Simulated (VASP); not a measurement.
# LaP (Fm-3m) in VASP: notebook, part 2 of 2

VASP 6.6.1.

## Step 4: Single point, r2SCAN

This run uses another cell than the first one, of 26.40 Å³/atom.

File POSCAR:

```
LaP
1.0
    0.0000000000      2.9777109606      2.9777109606
    2.9777109606      0.0000000000      2.9777109606
    2.9777109606      2.9777109606      0.0000000000
La P
1 1
Direct
    0.0000000000      0.0000000000      0.0000000000
    0.5000000000      0.5000000000      0.5000000000
```

File INCAR.step1:

```
SYSTEM = LaP
ALGO = Normal ; EDIFF = 1E-4
ENCUT = 520 ; GGA = PE
ISMEAR = -1 ; LASPH = .True.
LCHARG = .False. ; LREAL = .False.
LWAVE = .True. ; NBANDS = 15
NELM = 80 ; PREC = Accurate
SIGMA = 0.05
```

File INCAR.step2:

```
SYSTEM = LaP
ALGO = Normal ; EDIFF = 1E-6
ENCUT = 520 ; ISIF = 2
ISMEAR = -1 ; ISTART = 1
LASPH = .True. ; LCHARG = .True.
LELF = .True. ; LMIXTAU = .True.
LREAL = .False. ; LVHAR = .True.
LWAVE = .False. ; METAGGA = R2SCAN
NBANDS = 15 ; NELM = 80
PREC = Accurate ; SIGMA = 0.05
```

File KPOINTS:

```
k-points
0
Gamma
  6 6 6
  0 0 0
```

Potentials or basis: VASP PAW PBE potentials, release 64 (La, P).

Launch:

```sh
$ cat potpaw_PBE.64/La/POTCAR potpaw_PBE.64/P/POTCAR > POTCAR
$ cp INCAR.step1 INCAR
$ mpirun -np 1 vasp_std > vasp.out
$ cp INCAR.step2 INCAR
$ mpirun -np 1 vasp_std > vasp.out
```

OUTCAR:

```text
SYSTEM = LaP
   EDIFF = 1E-6
   ENCUT = 520
   ISIF = 2
   ISMEAR = -1
   ISTART = 1
   LASPH = .True.
   LREAL = .False.
   METAGGA = R2SCAN
   NELM = 80
   PREC = Accurate

 ion  position               nearest neighbor table
   1  0.000  0.000  0.000-   2 2.98   2 2.98   2 2.98   2 2.98   2 2.98   2 2.98
   2  0.500  0.500  0.500-   1 2.98   1 2.98   1 2.98   1 2.98   1 2.98   1 2.98

  LATTYP: Found a face centered cubic cell.
 ALAT       =     5.9554219212

  Lattice vectors:

 A1 = (   0.0000000000,   2.9777109606,   2.9777109606)
 A2 = (   2.9777109606,   0.0000000000,   2.9777109606)
 A3 = (   2.9777109606,   2.9777109606,   0.0000000000)

Analysis of symmetry for initial positions (statically):
=====================================================================
 Subroutine PRICEL returns:
 Original cell was already a primitive cell.

 Routine SETGRP: Setting up the symmetry group for a
 face centered cubic supercell.

 Subroutine GETGRP returns: Found 48 space group operations
 (whereof 48 operations were pure point group operations)
 out of a pool of 48 trial point group operations.

The static configuration has the point symmetry O_h .

[... 165 lines left out ...]
      7       6.8455      0.88349
      8       6.8455      0.88349
      9       8.8032      0.00000
     10       8.8032      0.00000
     11       8.8032      0.00000
     12       9.6591      0.00000
     13       9.6591      0.00000
     14      10.0142      0.00000
[... 257 lines left out ...]
      2      -9.5347      2.00000
      3      -9.3625      2.00000
      4      -9.3292      2.00000
      5      -2.2017      2.00000
      6       5.3176      2.00000
      7       5.7792      2.00000
      8       5.8813      2.00000
      9       8.4411      0.00000
     10      10.0437      0.00000
     11      10.4030      0.00000
     12      10.4566      0.00000
     13      10.4668      0.00000
     14      10.5765      0.00000
     15      10.6340      0.00000

------------------------ aborting loop because EDIFF is reached ----------------------------------------

  FORCE on cell =-STRESS in cart. coord.  units (eV):
  Direction    XX          YY          ZZ          XY          YZ          ZX
  --------------------------------------------------------------------------------------
  -------------------------------------------------------------------------------------
  Total        1.5649405      1.5649405      1.5649405     -0.0000000     -0.0000000      0.0000000
  in kB       47.4821969     47.4821969     47.4821969     -0.0000000     -0.0000000      0.0000000
  external PRESSURE =      47.4821969 kB  Pullay stress =       0.0000000 kB

 VOLUME and BASIS-vectors are now :
 -----------------------------------------------------------------------------
  energy-cutoff  :      520.00
  volume of cell :       52.81
      direct lattice vectors                 reciprocal lattice vectors
     0.000000000  2.977710961  2.977710961    -0.167914216  0.167914216  0.167914216
     2.977710961  0.000000000  2.977710961     0.167914216 -0.167914216  0.167914216
     2.977710961  2.977710961  0.000000000     0.167914216  0.167914216 -0.167914216

 POSITION                                       TOTAL-FORCE (eV/Angst)
 -----------------------------------------------------------------------------------
      0.00000      0.00000      0.00000         0.000000      0.000000     -0.000000
      2.97771      2.97771      2.97771        -0.000000      0.000000      0.000000
 -----------------------------------------------------------------------------------
    total drift:                                0.000000     -0.000000      0.000000

  FREE ENERGIE OF THE ION-ELECTRON SYSTEM (eV)
  ---------------------------------------------------
  free  energy   TOTEN  =       -42.3290686284 eV

  energy  without entropy=      -42.3266306139  energy(sigma->0) =      -42.32784962
```

OSZICAR.step1:

```text
N       E                     dE             d eps       ncg     rms          rms(c)
DAV:   1     0.124002817698E+03    0.12400E+03   -0.58463E+03   496   0.145E+03
DAV:   2     0.167820098831E+01   -0.12232E+03   -0.10912E+03   552   0.199E+02
DAV:   3    -0.128885886495E+02   -0.14567E+02   -0.14054E+02   703   0.101E+02
DAV:   4    -0.137045609924E+02   -0.81597E+00   -0.81047E+00   851   0.192E+01
DAV:   5    -0.137221782976E+02   -0.17617E-01   -0.17616E-01   684   0.273E+00    0.434E+00
DAV:   6    -0.134027598827E+02    0.31942E+00   -0.12822E+00   796   0.513E+00    0.301E+00
DAV:   7    -0.134048765697E+02   -0.21167E-02   -0.86445E-02   742   0.197E+00    0.147E+00
DAV:   8    -0.134145331711E+02   -0.96566E-02   -0.32487E-02   741   0.181E+00    0.257E-01
DAV:   9    -0.134147505005E+02   -0.21733E-03   -0.33070E-03   830   0.712E-01    0.195E-01
DAV:  10    -0.134147394416E+02    0.11059E-04   -0.12892E-04   634   0.124E-01
   1 F= -.13414739E+02 E0= -.13413191E+02  d E =-.309604E-02
```

Run time: 3 min. Hardware: 1 thread of Intel Xeon 8259CL, shared host; peak memory 0.17 GiB.

Results:

```
Free energy            : -42.3291 eV
Pressure               : 4.7 GPa
Band gap on the k mesh : zero (bands 8 and 9 overlap by 0.04 eV)
```

Levels at points of the mesh, in eV from the Fermi level:
```tsv
k point	band 6	band 7	band 8	band 9	band 10	band 11
(0.00, 0.00, 0.00)	0.01	0.01	0.01	1.97	1.97	1.97
(0.50, 0.00, 0.00)	-3.26	-1.92	-1.92	2.96	3.33	3.33
(0.50, 0.50, 0.00)	-0.97	-0.19	-0.19	-0.03	3.53	3.56
```

Caveat: the cell stands under pressure; semilocal functionals underestimate gaps, and a narrow one can read as zero; the PAW data sets were made with another functional, which shifts forces and pressure a little; spin-orbit coupling is left out, which moves the levels of the heavy elements.

## Step 5: Single point, r2SCAN

This run uses another cell than the first one, of 28.01 Å³/atom.

File POSCAR:

```
LaP
1.0
    0.0000000000      3.0368356748      3.0368356748
    3.0368356748      0.0000000000      3.0368356748
    3.0368356748      3.0368356748      0.0000000000
La P
1 1
Direct
    0.0000000000      0.0000000000      0.0000000000
    0.5000000000      0.5000000000      0.5000000000
```

File INCAR.step1:

```
SYSTEM = LaP
  PREC = Accurate
  ENCUT = 520
  ISMEAR = -1
  SIGMA = 0.05
  LREAL = .FALSE.
  LASPH = .TRUE.
  NELM = 100
  NBANDS = 15
  GGA = PE
  ALGO = Normal
  EDIFF = 1E-4
  LWAVE = .TRUE.
  LCHARG = .FALSE.
```

File INCAR.step2:

```
SYSTEM = LaP
  PREC = Accurate
  ENCUT = 520
  EDIFF = 1E-6
  ISMEAR = -1
  SIGMA = 0.05
  LREAL = .FALSE.
  LASPH = .TRUE.
  NELM = 100
  ALGO = Normal
  ISIF = 2
  LWAVE = .FALSE.
  LCHARG = .FALSE.
  METAGGA = R2SCAN
  LMIXTAU = .TRUE.
  NBANDS = 15
  ISTART = 1
```

File KPOINTS:

```
Automatic mesh
0
G
  6 6 6
  0 0 0
```

Launch:

```sh
$ cat potpaw_PBE.64/La/POTCAR potpaw_PBE.64/P/POTCAR > POTCAR
$ cp INCAR.step1 INCAR
$ mpirun -np 1 vasp_std > vasp.out
$ cp INCAR.step2 INCAR
$ mpirun -np 1 vasp_std > vasp.out
```

Run time: 3 min. Hardware: 1 thread of Intel Xeon 8259CL, shared host; peak memory 0.17 GiB.

Results (log left out):

```yaml
Free_energy: -42.3727 eV
Pressure: -0.2 GPa
Band_gap_on_the_k_mesh: 0.11 eV (least direct gap 0.37 eV)
```

Levels at points of the mesh, in eV from the valence-band top:
```csv
k point,band 5,band 6,band 7,band 8,band 9,band 10,band 11,band 12
"(0.00, 0.00, 0.00)",-9.61,0.00,0.00,0.00,1.97,1.97,1.97,2.76
"(0.50, 0.00, 0.00)",-8.16,-3.12,-1.80,-1.80,2.80,3.11,3.11,3.39
"(0.50, 0.50, 0.00)",-9.24,-1.09,-0.26,-0.26,0.11,3.26,3.30,3.37
```

Caveat: semilocal functionals underestimate gaps, and a narrow one can read as zero; the PAW data sets were made with another functional, which shifts forces and pressure a little; spin-orbit coupling is left out, which moves the levels of the heavy elements. A k mesh can miss the band edges.

## Step 6: Summary

```tsv
cell	gap on the mesh (eV)	pressure (GPa)
a = 4.036 Å, angles 60.0°, 2 atoms	none	19.7
a = 4.144 Å, angles 60.0°, 2 atoms	none	9.7
a = 4.211 Å, angles 60.0°, 2 atoms	none	4.7
a = 4.295 Å, angles 60.0°, 2 atoms	0.11	-0.2
```

Alike in all rows: task single point; level r2SCAN; potentials or basis VASP PAW PBE potentials, release 64 (La, P); no spin polarisation; k mesh 6 × 6 × 6; cutoff (eV) 520; smearing fermi-dirac 0.05 eV.

Caveats: semilocal functionals underestimate gaps, and a narrow one can read as zero; the PAW data sets were made with another functional, which shifts forces and pressure a little; spin-orbit coupling is left out, which moves the levels of the heavy elements; the cell stands under pressure (at least some runs).

Total energies depend on the potentials used, so only differences within one code and one set of settings carry meaning.
